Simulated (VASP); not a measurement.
# VB2Ru (P6/mmm) in VASP: single point with PBE

Aim: the single point of VB2Ru with PBE.

All numbers are computed with VASP 6.6.1; they aren't measurements. Logs are shortened: lines on timing, memory, paths and dates and some standing lists are left out, and cuts for length are marked.

## (1) The cell of the first run

Symmetry: P6/mmm, No. 191, hexagonal system. The conventional cell has a = 2.588 Å, b = 2.588 Å, c = 8.445 Å, α = 90.00°, β = 90.00°, γ = 120.00°. Within 2.8 Å of V (site symmetry 6/mmm) lie 2 B at 2.12 Å and 6 V at 2.59 Å. Within 2.8 Å of B (site symmetry 6mm) lie 1 Ru at 2.10 Å and 1 V at 2.12 Å and 6 B at 2.59 Å. Ru (site symmetry 6/mmm) has 2 B at 2.10 Å and 6 Ru at 2.59 Å within 2.8 Å.

## (2) Single point, PBE, collinear spin, ferromagnetic start

INCAR

```
PREC = Accurate
ENCUT = 500
EDIFF = 1E-6
ISMEAR = 0
SIGMA = 0.1
LREAL = F
LASPH = T
NELM = 200
ALGO = Normal
ISIF = 2
LWAVE = F
LCHARG = F
ISPIN = 2
MAGMOM = 0.15 0 0 0
LORBIT = 11
LMAXMIX = 4
GGA = PE
NBANDS = 28
GGA_COMPAT = F
```

KPOINTS

```
regular mesh
0
Gamma
  24 24 6
```

POSCAR

```
VB2Ru
1.0
    2.5883715928      0.0000000000      0.0000000000
   -1.2941857964      2.2415955538      0.0000000000
    0.0000000000      0.0000000000      8.4446071444
V B Ru
1 2 1
Direct
    0.0000000000      0.0000000000      0.5000000000
    0.0000000000      0.0000000000      0.7511737225
    0.0000000000      0.0000000000      0.2488262775
    0.0000000000      0.0000000000      0.0000000000
```

Potentials or basis: VASP PAW PBE potentials, release 64 (V_sv, B, Ru_pv).

Command:

```
cat potpaw_PBE.64/V_sv/POTCAR potpaw_PBE.64/B/POTCAR potpaw_PBE.64/Ru_pv/POTCAR > POTCAR
mpirun -np 1 vasp_std > vasp.out
```

OUTCAR:

```text
PREC = Accurate
   ENCUT = 500
   EDIFF = 1E-6
   ISMEAR = 0
   LREAL = F
   LASPH = T
   NELM = 200
   ISIF = 2
   ISPIN = 2
   LORBIT = 11
   GGA = PE

 ion  position               nearest neighbor table
   1  0.000  0.000  0.500-   2 2.12   3 2.12
   2  0.000  0.000  0.751-   4 2.10   1 2.12
   3  0.000  0.000  0.249-   4 2.10   1 2.12
   4  0.000  0.000  0.000-   2 2.10   3 2.10

  LATTYP: Found a hexagonal cell.
 ALAT       =     2.5883715928
 C/A-ratio  =     3.2625173170

  Lattice vectors:

 A1 = (   2.5883715928,   0.0000000000,   0.0000000000)
 A2 = (  -1.2941857964,   2.2415955538,   0.0000000000)
 A3 = (   0.0000000000,   0.0000000000,   8.4446071444)

Analysis of symmetry for initial positions (statically):
=====================================================================
 Subroutine PRICEL returns:
 Original cell was already a primitive cell.

 Routine SETGRP: Setting up the symmetry group for a
 hexagonal supercell.

 Subroutine GETGRP returns: Found 24 space group operations
 (whereof 24 operations were pure point group operations)
 out of a pool of 24 trial point group operations.

The static configuration has the point symmetry D_6h.

Analysis of symmetry for dynamics (positions and initial velocities):
=====================================================================
 Subroutine PRICEL returns:
 Original cell was already a primitive cell.

 Routine SETGRP: Setting up the symmetry group for a
 hexagonal supercell.

 Subroutine GETGRP returns: Found 24 space group operations
 (whereof 24 operations were pure point group operations)
 out of a pool of 24 trial point group operations.

The dynamic configuration has the point symmetry D_6h.

Analysis of structural, dynamic, and magnetic symmetry:
=====================================================================
 Subroutine PRICEL returns:
 Original cell was already a primitive cell.

 Routine SETGRP: Setting up the symmetry group for a
 hexagonal supercell.

 Subroutine GETGRP returns: Found 24 space group operations
 (whereof 24 operations were pure point group operations)
 out of a pool of 24 trial point group operations.

The overall configuration has the point symmetry D_6h.

 Subroutine INISYM returns: Found 24 space group operations
 (whereof 24 operations are pure point group operations),
 and found     1 'primitive' translations

----------------------------------------------------------------------------------------

                                     Primitive cell

  volume of cell :      48.9963

  direct lattice vectors                    reciprocal lattice vectors
     2.588371593  0.000000000  0.000000000     0.386343291  0.223055403  0.000000000
    -1.294185796  2.241595554  0.000000000     0.000000000  0.446110806  0.000000000
     0.000000000  0.000000000  8.444607144     0.000000000  0.000000000  0.118418771

  length of vectors
     2.588371593  2.588371593  8.444607144     0.446110806  0.446110806  0.118418771

  position of ions in fractional coordinates (direct lattice)
     0.000000000  0.000000000  0.500000000
     0.000000000  0.000000000  0.751173722
     0.000000000  0.000000000  0.248826278
     0.000000000  0.000000000  0.000000000

  ion indices of the primitive-cell ions
   primitive index   ion index
                 1           1
                 2           2
                 3           3
                 4           4

----------------------------------------------------------------------------------------

 KPOINTS: regular mesh

Automatic generation of k-mesh.
 Grid dimensions read from file:
 generate k-points for:   24   24    6

 Generating k-lattice:

  Cartesian coordinates                     Fractional coordinates (reciprocal lattice)
     0.016097637  0.009293975  0.000000000     0.041666667 -0.000000000  0.000000000
     0.000000000  0.018587950  0.000000000     0.000000000  0.041666667  0.000000000
     0.000000000  0.000000000  0.019736462     0.000000000  0.000000000  0.166666667

  Length of vectors
     0.018587950  0.018587950  0.019736462

  Shift w.r.t. Gamma in fractional coordinates (k-lattice)
     0.000000000  0.000000000  0.000000000

 Subroutine IBZKPT returns following result:
 ===========================================

 Found    244 irreducible k-points:

 Following reciprocal coordinates:
            Coordinates               Weight
  0.000000  0.000000  0.000000      1.000000
  0.041667  0.000000  0.000000      6.000000
  0.083333  0.000000  0.000000      6.000000
  0.125000  0.000000  0.000000      6.000000
  0.166667  0.000000  0.000000      6.000000
  0.208333  0.000000  0.000000      6.000000
[... 16 lines left out ...]
  0.416667  0.041667  0.000000     12.000000
  0.458333  0.041667  0.000000     12.000000
 [... further k-points ...]
   k-points           NKPTS =    244   k-points in BZ     NKDIM =    244   number of bands    NBANDS=     28
   number of dos      NEDOS =    301   number of ions     NIONS =      4
   total plane-waves  NPLWV =  25600
   dimension x,y,z NGX =    20 NGY =   20 NGZ =   64
   dimension x,y,z NGXF=    40 NGYF=   40 NGZF=  128
   ions per type =               1   2   1
   NGX,Y,Z   is equivalent  to a cutoff of  12.85, 12.85, 12.60 a.u.
   NGXF,Y,Z  is equivalent  to a cutoff of  25.69, 25.69, 25.20 a.u.
 SYSTEM =  unknown system
   PREC   = accura    normal or accurate (medium, high low for compatibility)
   ISTART =      0    job   : 0-new  1-cont  2-samecut
   ICHARG =      2    charge: 1-file 2-atom 10-const
   ISPIN  =      2    spin polarized calculation?
   LNONCOLLINEAR =      F non collinear calculations
   LSORBIT =      F    spin-orbit coupling
   LASPH  =      T    aspherical Exc in radial PAW
   ENCUT  =  500.0 eV  36.75 Ry    6.06 a.u.   4.72  4.72 15.40*2*pi/ulx,y,z
   NELM   =    200;   NELMIN=  2; NELMDL= -5     # of ELM steps
   EDIFF  = 0.1E-05   stopping-criterion for ELM
   LREAL  =      F    real-space projection
   EDIFFG = 0.1E-04   stopping-criterion for IOM
   NSW    =      0    number of steps for IOM
   IBRION =     -1    ionic relax: 0-MD 1-quasi-New 2-CG
   NFREE  =      0    steps in history (QN), initial steepest desc. (CG)
   ISIF   =      2    stress and relaxation
   ISYM   =      2    0-nonsym 1-usesym 2-fastsym
   POTIM  = 0.5000    time-step for ionic-motion
   TEBEG  =    0.0;   TEEND  =   0.0 temperature during run
   PSTRESS=    0.0 pullay stress
   NELECT =      33.0000    total number of electrons
   NUPDOWN=      -1.0000    fix difference up-down
   EMIN   =  10.00;   EMAX   =-10.00  energy-range for DOS
   EFERMI =   0.00;   METHOD = LEGACY
   ISMEAR =     0;   SIGMA  =   0.10  broadening in eV -4-tet -1-fermi 0-gaus
   EFERMI_NEDOS =   21; number of points for ismear=-14 and -15
   IALGO  =     38    algorithm
   IMIX   =      4    mixing-type and parameters
     AMIX     =   0.40;   BMIX     =  1.00
     AMIX_MAG =   1.60;   BMIX_MAG =  1.00
  volume/ion in A,a.u.               =      12.25        82.66
  Fermi-wavevector in a.u.,A,eV,Ry     =   1.435021  2.711797 28.018291  2.059286
  Thomas-Fermi vector in A             =   2.554366
   LORBIT       =     11    0 simple, 1 ext, 2 COOP (PROOUT), +10 PAW based schemes
   GGA     = PE    functional components
   LHFCALC =     F    Hartree Fock is set to
   AEXX    =    0.0000 exact exchange contribution
   IVDW    =     0    specifies the selected vdW correction
   LEPSILON=     F    determine dielectric tensor
   LRPA    =     F    only Hartree local field effects (RPA)
 spin polarized calculation
 Gauss-broadening in eV      SIGMA  =   0.10
  energy-cutoff  :      500.00
  volume of cell :       49.00
 maximum number of plane-waves:      1261
 NGX is ok and might be reduce to    20
   NGX =  9   NGY =  9   NGZ = 31

 number of electron      32.9999992 magnetization       0.0036946

 Free energy of the ion-electron system (eV)
  ---------------------------------------------------
  ext. energy  EPLUGINS =         0.00000000
  ---------------------------------------------------
  free energy    TOTEN  =       -26.34465682 eV

  energy without entropy =      -26.32507673  energy(sigma->0) =      -26.33486677

 E-fermi :   7.5683     XC(G=0): -12.0832

 val. band max:        7.5682029681   @ k =   0.2917   0.0833   0.3333
 cond. band min:       7.5692485400   @ k =   0.2500   0.2500   0.5000
 fundamental gap:      0.0010455719
 Fermi energy:         7.5682764651

 spin component 1

 k-point     1 :       0.0000    0.0000    0.0000
  band No.  band energies     occupation
      1     -56.2784      1.00000
      2     -35.0807      1.00000
      3     -34.4879      1.00000
      4     -34.4879      1.00000
      5     -30.1461      1.00000
      6     -29.6197      1.00000
[... 20 lines left out ...]
     27      18.0672      0.00000
     28      18.5952      0.00000
[... 683 lines left out ...]
 k-point    24 :       0.4583    0.0417    0.0000
  band No.  band energies     occupation
      1     -56.1048      1.00000
      2     -35.5920      1.00000
      3     -34.9100      1.00000
      4     -34.7629      1.00000
      5     -30.5036      1.00000
      6     -30.0002      1.00000
[... 20 lines left out ...]
     27      14.6899      0.00000
     28      18.5947      0.00000

 [... further k-points ...]

 spin component 2

 k-point     1 :       0.0000    0.0000    0.0000
  band No.  band energies     occupation
      1     -56.2753      1.00000
      2     -35.0814      1.00000
      3     -34.4885      1.00000
      4     -34.4885      1.00000
      5     -30.1438      1.00000
      6     -29.6161      1.00000
[... 20 lines left out ...]
     27      18.0683      0.00000
     28      18.5942      0.00000
[... 683 lines left out ...]
 k-point    24 :       0.4583    0.0417    0.0000
  band No.  band energies     occupation
      1     -56.1017      1.00000
      2     -35.5926      1.00000
      3     -34.9108      1.00000
      4     -34.7635      1.00000
      5     -30.5000      1.00000
      6     -29.9980      1.00000
[... 20 lines left out ...]
     27      14.6907      0.00000
     28      18.5938      0.00000

 [... further k-points ...]
[... 5 lines left out ...]
  --------------------------------------------------------------------------------------
  -------------------------------------------------------------------------------------
  Total       -0.0087180     -0.0087180     -0.0197388      0.0000000     -0.0000000      0.0000000
  in kB       -0.2850778     -0.2850778     -0.6454567      0.0000000     -0.0000000      0.0000000
  external PRESSURE =      -0.4052041 kB  Pullay stress =       0.0000000 kB

 VOLUME and BASIS-vectors are now :
 -----------------------------------------------------------------------------
  energy-cutoff  :      500.00
  volume of cell :       49.00
      direct lattice vectors                 reciprocal lattice vectors
     2.588371593  0.000000000  0.000000000     0.386343291  0.223055403  0.000000000
    -1.294185796  2.241595554  0.000000000     0.000000000  0.446110806  0.000000000
     0.000000000  0.000000000  8.444607144     0.000000000  0.000000000  0.118418771

 POSITION                                       TOTAL-FORCE (eV/Angst)
 -----------------------------------------------------------------------------------
      0.00000      0.00000      4.22230        -0.000000     -0.000000      0.000000
      0.00000      0.00000      6.34337         0.000000     -0.000000      0.003003
      0.00000      0.00000      2.10124        -0.000000      0.000000     -0.003003
      0.00000      0.00000      0.00000        -0.000000     -0.000000      0.000000
 -----------------------------------------------------------------------------------
    total drift:                               -0.000000      0.000000      0.000000

  FREE ENERGIE OF THE ION-ELECTRON SYSTEM (eV)
  ---------------------------------------------------
  free  energy   TOTEN  =       -26.3446568197 eV

  energy  without entropy=      -26.3250767255  energy(sigma->0) =      -26.33486677

 total charge

# of ion       s       p       d       tot
------------------------------------------
    1        2.344   6.217   3.153  11.714
    2        0.814   0.745   0.000   1.559
    3        0.814   0.745   0.000   1.559
    4        0.428   6.300   6.087  12.815
--------------------------------------------------
tot          4.399  14.006   9.240  27.646

 magnetization (x)

# of ion       s       p       d       tot
------------------------------------------
    1        0.000   0.000   0.003   0.003
    2       -0.000  -0.000   0.000  -0.000
    3       -0.000  -0.000   0.000  -0.000
    4       -0.000  -0.000  -0.001  -0.001
--------------------------------------------------
tot          0.000  -0.000   0.002   0.002
```

Run time: 14 min. Hardware: 1 thread of Intel Xeon 8259CL, shared host; peak memory 0.56 GiB.

What came out:

* Free energy: -26.3447 eV
* Pressure: 0.0 GPa
* Largest force: 0.003 eV/Å
* Net moment: 0.00 μB per cell
* Valence electrons inside the program's atomic spheres: V 11.71; B 1.56; Ru 12.81

Forces in eV/Å, atoms in the order of the input:
```
V    0.000  0.000  0.000
B    0.000  0.000  0.003
B    0.000  0.000 -0.003
Ru   0.000  0.000  0.000
```
